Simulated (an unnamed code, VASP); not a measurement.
# RbFeS3: VASP beside the unnamed code, part 2 of 2

One calculation is typed for both programs; each brings its own data sets. How far apart do they land? The cell is generated by rule, not measured, and may not be a known phase. The cell is taken from a series of runs on this material, whose earlier steps may have relaxed, scaled, displaced or heated it; both programs get it as it stands.

VASP 6.6.1 and the unnamed code.

So far: Starting point; the unnamed code: relaxation of cell and atoms, LDA.

## Step 3: VASP: relaxation of cell and atoms, LDA

Level of this step: VASP Kohn-Sham DFT of a periodic cell, LDA, VASP PAW LDA potentials, recommended, no spin polarisation; plane waves and PAW (Rb_sv, Fe, S); invented cell (VASP).

The same cell, functional (in two slightly different forms), mesh and smearing now go to VASP, with its own data sets.

Lines of VASP's logs that name or quote its potential files are left out.

Input file INCAR:

```
SYSTEM = RbFeS3
PREC = Accurate ; ENCUT = 600
EDIFF = 1E-7 ; ISMEAR = -1
SIGMA = 0.02 ; LREAL = .FALSE.
LASPH = .TRUE. ; NELM = 80
ALGO = Normal ; ISIF = 3
LWAVE = .FALSE. ; LCHARG = .FALSE.
IBRION = 2 ; NSW = 100
EDIFFG = -0.01
```

Input file POSCAR:

```
RbFeS3
1.0
    4.7817000000      0.0000000000      0.0000000000
    0.0000000000      4.7817000000      0.0000000000
    0.0000000000      0.0000000000      4.7817000000
Rb Fe S
1 1 3
Direct
    0.0000000000      0.0000000000      0.0000000000
    0.5000000000      0.5000000000      0.5000000000
    0.5000000000      0.5000000000      0.0000000000
    0.5000000000      0.0000000000      0.5000000000
    0.0000000000      0.5000000000      0.5000000000
```

Input file KPOINTS:

```
Automatic mesh
0
G
  4 4 4
  0 0 0
```

Potentials, in the order of the species: Rb_sv, Fe and S (LDA family, release 64).

Launch:

```console
mpirun -np 1 vasp_std > vasp.out
```

Numbers of over 12 decimals in the logs are rounded to 6 here.

Output:

```text
[banner, memory and clock lines left out]
POSCAR found type information on POSCAR RbFeS
 POSCAR found :  3 types and       5 ions
 LDA part: xc-table for (Slater(with rela. corr.)+CA(PZ))
 , standard interpolation
 POSCAR, INCAR and KPOINTS ok, starting setup
 FFT: planning ... GRIDC
 FFT: planning ... GRID_SOFT
 FFT: planning ... GRID
 WAVECAR not read
 entering main loop
N       E                     dE             d eps       ncg     rms          rms(c)
DAV:   1     0.298599103370E+03    0.29860E+03   -0.16554E+04   420   0.174E+03
DAV:   2     0.131587213532E+02   -0.28544E+03   -0.27817E+03   433   0.356E+02
DAV:   3    -0.289561736523E+02   -0.42115E+02   -0.39682E+02   614   0.130E+02
DAV:   4    -0.318291388430E+02   -0.28730E+01   -0.28042E+01   620   0.316E+01
DAV:   5    -0.319507972789E+02   -0.12166E+00   -0.12085E+00   567   0.674E+00    0.257E+01
DAV:   6    -0.774709723514E+02   -0.45520E+02   -0.13318E+02   476   0.187E+02    0.965E+01
DAV:   7    -0.371453336704E+02    0.40326E+02   -0.47215E+01   473   0.111E+02    0.347E+01
DAV:   8    -0.251347876033E+02    0.12011E+02   -0.26120E+01   585   0.995E+01    0.113E+01
DAV:   9    -0.267414435449E+02   -0.16067E+01   -0.82118E+00   588   0.381E+01    0.168E+01
DAV:  10    -0.248984533431E+02    0.18430E+01   -0.23074E+00   558   0.279E+01    0.340E+00
DAV:  11    -0.249085034368E+02   -0.10050E-01   -0.16144E-01   455   0.227E+00    0.360E+00
DAV:  12    -0.250326027824E+02   -0.12410E+00   -0.64652E-02   551   0.435E+00    0.651E+00
DAV:  13    -0.248748969257E+02    0.15771E+00   -0.52798E-01   526   0.100E+01    0.168E+00
DAV:  14    -0.248732730105E+02    0.16239E-02   -0.22624E-02   551   0.948E-01    0.182E+00
[...]
DAV:  18    -0.248557306122E+02   -0.93838E-04   -0.48494E-04   428   0.133E-01    0.274E-01
DAV:  19    -0.248556376515E+02    0.92961E-04   -0.17832E-04   524   0.233E-01    0.185E-01
DAV:  20    -0.248555887216E+02    0.48930E-04   -0.63741E-05   466   0.502E-02    0.115E-01
DAV:  21    -0.248555742239E+02    0.14498E-04   -0.32163E-05   553   0.415E-02    0.710E-02
DAV:  22    -0.248555666527E+02    0.75712E-05   -0.77672E-06   560   0.185E-02    0.400E-02
DAV:  23    -0.248555648875E+02    0.17651E-05   -0.71241E-06   435   0.146E-02    0.115E-02
DAV:  24    -0.248555647369E+02    0.15062E-06   -0.65159E-07   464   0.515E-03    0.287E-03
DAV:  25    -0.248555647002E+02    0.36717E-07   -0.76239E-08   210   0.270E-03
   1 F= -.24855565E+02 E0= -.24849299E+02  d E =-.248556E+02
       N       E                     dE             d eps       ncg     rms          rms(c)
DAV:   1    -0.363771986590E+02   -0.11522E+02   -0.20061E+02   445   0.169E+02    0.295E+01
DAV:   2    -0.637364921859E+02   -0.27359E+02   -0.12315E+02   484   0.199E+02    0.746E+01
DAV:   3    -0.287383022801E+02    0.34998E+02   -0.47077E+01   475   0.167E+02    0.204E+01
DAV:   4    -0.274119797768E+02    0.13263E+01   -0.27349E+01   612   0.864E+01    0.161E+01
DAV:   5    -0.256933001849E+02    0.17187E+01   -0.73771E+00   625   0.377E+01    0.861E+00
DAV:   6    -0.258521636221E+02   -0.15886E+00   -0.29284E-01   553   0.391E+00    0.101E+01
DAV:   7    -0.256484971881E+02    0.20367E+00   -0.74429E-02   574   0.383E+00    0.689E+00
DAV:   8    -0.255044800966E+02    0.14402E+00   -0.49202E-01   532   0.946E+00    0.196E+00
DAV:   9    -0.255030481276E+02    0.14320E-02   -0.28947E-02   601   0.182E+00    0.141E+00
DAV:  10    -0.255020390330E+02    0.10091E-02   -0.41076E-03   551   0.659E-01    0.919E-01
DAV:  11    -0.255030511248E+02   -0.10121E-02   -0.46706E-03   571   0.674E-01    0.633E-01
DAV:  12    -0.255024614209E+02    0.58970E-03   -0.33266E-04   572   0.239E-01    0.505E-01
DAV:  13    -0.255015366661E+02    0.92475E-03   -0.20514E-03   598   0.667E-01    0.155E-01
DAV:  14    -0.255015489375E+02   -0.12271E-04   -0.12522E-04   420   0.643E-02    0.927E-02
DAV:  15    -0.255015494367E+02   -0.49915E-06   -0.17630E-05   558   0.519E-02    0.693E-02
DAV:  16    -0.255015454221E+02    0.40146E-05   -0.26112E-06   543   0.162E-02    0.353E-02
DAV:  17    -0.255015443470E+02    0.10751E-05   -0.41185E-07   407   0.103E-02    0.287E-02
DAV:  18    -0.255015434772E+02    0.86980E-06   -0.38844E-07   380   0.106E-02    0.112E-02
DAV:  19    -0.255015432605E+02    0.21663E-06   -0.43891E-07   368   0.760E-03    0.267E-03
DAV:  20    -0.255015432648E+02   -0.42337E-08   -0.60274E-08   215   0.194E-03
   2 F= -.25501543E+02 E0= -.25493245E+02  d E =-.645979E+00
       N       E                     dE             d eps       ncg     rms          rms(c)
DAV:   1    -0.257201796658E+02   -0.21864E+00   -0.29401E+00   453   0.212E+01    0.560E+00
DAV:   2    -0.307346172124E+02   -0.50144E+01   -0.23090E+01   524   0.710E+01    0.208E+01
DAV:   3    -0.255644987525E+02    0.51701E+01   -0.46716E+00   521   0.366E+01    0.294E+00
DAV:   4    -0.255268177048E+02    0.37681E-01   -0.37151E-01   598   0.579E+00    0.115E+00
DAV:   5    -0.255182231223E+02    0.85946E-02   -0.41785E-02   638   0.223E+00    0.256E-01
DAV:   6    -0.255183790159E+02   -0.15589E-03   -0.20521E-03   621   0.419E-01    0.231E-01
DAV:   7    -0.255182210829E+02    0.15793E-03   -0.76557E-04   567   0.504E-01    0.100E-01
DAV:   8    -0.255182140323E+02    0.70506E-05   -0.19588E-04   559   0.270E-01    0.794E-02
DAV:   9    -0.255181877394E+02    0.26293E-04   -0.32886E-05   532   0.110E-01    0.300E-02
DAV:  10    -0.255181857541E+02    0.19853E-05   -0.73583E-06   590   0.332E-02    0.116E-02
DAV:  11    -0.255181855968E+02    0.15725E-06   -0.59977E-07   456   0.607E-03    0.616E-03
DAV:  12    -0.255181855406E+02    0.56271E-07   -0.78393E-08   210   0.401E-03
   3 F= -.25518186E+02 E0= -.25509810E+02  d E =-.662621E+00
[... lines that VASP prints between these steps are left out, but for these:]
 reached required accuracy - stopping structural energy minimisation
```

OUTCAR, selected parts (step 3):

```text
 ion  position               nearest neighbor table
   1  0.000  0.000  0.000-   3 3.38   4 3.38   5 3.38   4 3.38   5 3.38   3 3.38   5 3.38   5 3.38
                             3 3.38   4 3.38   4 3.38   3 3.38   2 4.14   2 4.14   2 4.14   2 4.14
   2  0.500  0.500  0.500-   3 2.39   4 2.39   5 2.39   3 2.39   4 2.39   5 2.39   1 4.14   1 4.14
                             1 4.14   1 4.14   1 4.14   1 4.14   1 4.14   1 4.14
   3  0.500  0.500  0.000-   2 2.39   2 2.39   1 3.38   1 3.38   1 3.38   1 3.38
   4  0.500  0.000  0.500-   2 2.39   2 2.39   1 3.38   1 3.38   1 3.38   1 3.38
   5  0.000  0.500  0.500-   2 2.39   2 2.39   1 3.38   1 3.38   1 3.38   1 3.38

----------------------------------------------------------------------------------------

  volume of cell :     109.3319

  direct lattice vectors                    reciprocal lattice vectors
     4.781700000  0.000000000  0.000000000     0.209130644  0.000000000  0.000000000
     0.000000000  4.781700000  0.000000000     0.000000000  0.209130644  0.000000000
     0.000000000  0.000000000  4.781700000     0.000000000  0.000000000  0.209130644

 Following reciprocal coordinates:
            Coordinates               Weight
  0.000000  0.000000  0.000000      1.000000
  0.250000  0.000000  0.000000      6.000000
  0.500000  0.000000  0.000000      3.000000
  0.250000  0.250000  0.000000     12.000000
  0.500000  0.250000  0.000000     12.000000
  0.500000  0.500000  0.000000      3.000000
  0.250000  0.250000  0.250000      8.000000
  0.500000  0.250000  0.250000     12.000000
  0.500000  0.500000  0.250000      6.000000
  0.500000  0.500000  0.500000      1.000000
   k-points           NKPTS =     10   k-points in BZ     NKDIM =     10   number of bands    NBANDS=     21
[...]
11       2.4733      2.00000
     12       2.4733      2.00000
     13       2.4733      2.00000
     14       3.1178      2.00000
     15       3.1178      2.00000
     16       3.1178      2.00000
     17       3.4313      2.00000
     18       3.4313      2.00000
     19       4.3739      0.00000
     20       4.3739      0.00000
     21       4.3739      0.00000

 k-point     2 :       0.2500    0.0000    0.0000
  band No.  band energies     occupation
      1     -21.0118      2.00000
      2      -9.6544      2.00000
      3      -7.8147      2.00000
      4      -7.4154      2.00000
      5      -5.4130      2.00000
      6      -5.4130      2.00000
      7      -5.1248      2.00000
      8      -0.5380      2.00000
      9      -0.0745      2.00000
     10      -0.0745      2.00000
     11       1.6871      2.00000
     12       1.6871      2.00000
     13       2.4905      2.00000
     14       2.5812      2.00000
     15       2.6085      2.00000
     16       3.4673      2.00000
     17       3.5719      2.00000
     18       3.5719      2.00000
     19       4.4066      0.00000
     20       4.4066      0.00000
     21       4.8318      0.00000

 k-point     3 :       0.5000    0.0000    0.0000
  band No.  band energies     occupation
      1     -21.0040      2.00000
      2      -9.4867      2.00000
      3      -8.1202      2.00000
      4      -7.3823      2.00000
      5      -5.3606      2.00000
      6      -5.3606      2.00000
      7      -4.9146      2.00000
      8      -0.7200      2.00000
      9      -0.0220      2.00000
     10      -0.0220      2.00000
     11       1.1953      2.00000
     12       1.1953      2.00000
     13       1.8100      2.00000
     14       2.1674      2.00000
     15       2.5078      2.00000
     16       3.4761      2.00000
     17       3.6528      2.00000
     18       3.6528      2.00000
     19       4.5149      0.00000
     20       4.5149      0.00000
     21       5.1247      0.00000

 k-point     4 :       0.2500    0.2500    0.0000
  band No.  band energies     occupation
      1     -21.0047      2.00000
      2      -9.4514      2.00000
      3      -7.9563      2.00000
      4      -7.5743      2.00000
      5      -5.3664      2.00000
      6      -5.2004      2.00000
      7      -5.1571      2.00000
      8      -0.9992      2.00000
      9      -0.0047      2.00000
     10       0.0386      2.00000
     11       0.6767      2.00000
     12       1.4175      2.00000
     13       2.0354      2.00000
     14       2.5175      2.00000
     15       2.8690      2.00000
     16       3.5978      2.00000
     17       3.7380      2.00000
     18       3.9621      1.99411
     19       4.0700      1.21169
     20       4.3420      0.00000
     21       6.0341      0.00000

------------------------ aborting loop because EDIFF is reached ----------------------------------------

  FORCE on cell =-STRESS in cart. coord.  units (eV):
  Direction    XX          YY          ZZ          XY          YZ          ZX
  --------------------------------------------------------------------------------------
  augment   -14.82444   -14.82444   -14.82444     0.00000     0.00000    -0.00000
  -------------------------------------------------------------------------------------
  Total        0.0299661      0.0299661      0.0299661     -0.0000000      0.0000000     -0.0000000
  in kB        0.5255990      0.5255990      0.5255990     -0.0000000      0.0000000     -0.0000000
  external PRESSURE =       0.5255990 kB  Pullay stress =       0.0000000 kB

 VOLUME and BASIS-vectors are now :
 -----------------------------------------------------------------------------
  energy-cutoff  :      600.00
  volume of cell :       91.35
      direct lattice vectors                 reciprocal lattice vectors
     4.503623291 -0.000000000 -0.000000000     0.222043438  0.000000000  0.000000000
    -0.000000000  4.503623291 -0.000000000     0.000000000  0.222043438  0.000000000
     0.000000000 -0.000000000  4.503623291     0.000000000  0.000000000  0.222043438

 POSITION                                       TOTAL-FORCE (eV/Angst)
 -----------------------------------------------------------------------------------
      0.00000      0.00000      0.00000         0.000000      0.000000      0.000000
      2.25181      2.25181      2.25181        -0.000000      0.000000      0.000000
      2.25181      2.25181     -0.00000        -0.000000     -0.000000      0.000000
      2.25181     -0.00000      2.25181        -0.000000     -0.000000      0.000000
     -0.00000      2.25181      2.25181         0.000000     -0.000000      0.000000
 -----------------------------------------------------------------------------------
    total drift:                                0.000000      0.000000     -0.000000

  FREE ENERGIE OF THE ION-ELECTRON SYSTEM (eV)
  ---------------------------------------------------
  free  energy   TOTEN  =       -25.5181855406 eV

  energy  without entropy=      -25.5014335593  energy(sigma->0) =      -25.50980955

 reached required accuracy - stopping structural energy minimisation

[... 6 further parts left out ...]
```

This run has no spin polarisation, so a moment on Fe, if there is one, isn't seen. Its electron count is odd, so without a moment it is a metal by construction.

## Step 4: Side by side

Known differences besides the potentials themselves: the two LDA forms differ slightly; the data sets hold 43 valence electrons in the unnamed code (on its default PAW (the set named soft_2) files) and 35 in VASP; the cutoff is 420 eV in the unnamed code and 600 eV in VASP; VASP's log shows a relativistic correction to its local exchange, the unnamed code's none; the unnamed code adds a Pulay correction to the stress that steers its cell, VASP none. Total energies have different zeros and are not compared.

Both answers:

| quantity | unnamed code | VASP | difference |
| --- | --- | --- | --- |
| volume (Å³) | 91.12 | 91.35 | -0.25 % |
| edge a after relaxation, in the typed setting (Å) | 4.500 | 4.504 | -0.08 % |

## Step 5: Results

| Quantity | Value |
| --- | --- |
| difference in volume (relaxation of cell and atoms, LDA) | -0.25 % |

**Reading.** The difference in volume is -0.25 % (relaxation of cell and atoms, LDA), within the 1.2 % picked in this series as the mark of a large difference, as far as the stopping tolerances let one tell. The data sets hold unlike numbers of valence electrons (43 in the unnamed code and 35 in VASP), so part of the differences may come from the potentials. Such differences can come from data sets, numerical settings and the points named under the comparisons, not from the functional's error against experiment.

[Lines on the potential files, build, host, timing and source positions are cut from VASP's logs without a mark.]

[Logs are printed without paths, hosts, clocks, repeated set-up lines and the standing remarks that a program may print on its own settings, such as how far it seeks lower states.]

[Hosts, paths, dates, database ids (printed as entryN), source tags and the programs' standing remarks are cut or masked in the printed files.]

[VASP runs that did not converge can be left out without a line of their own.]
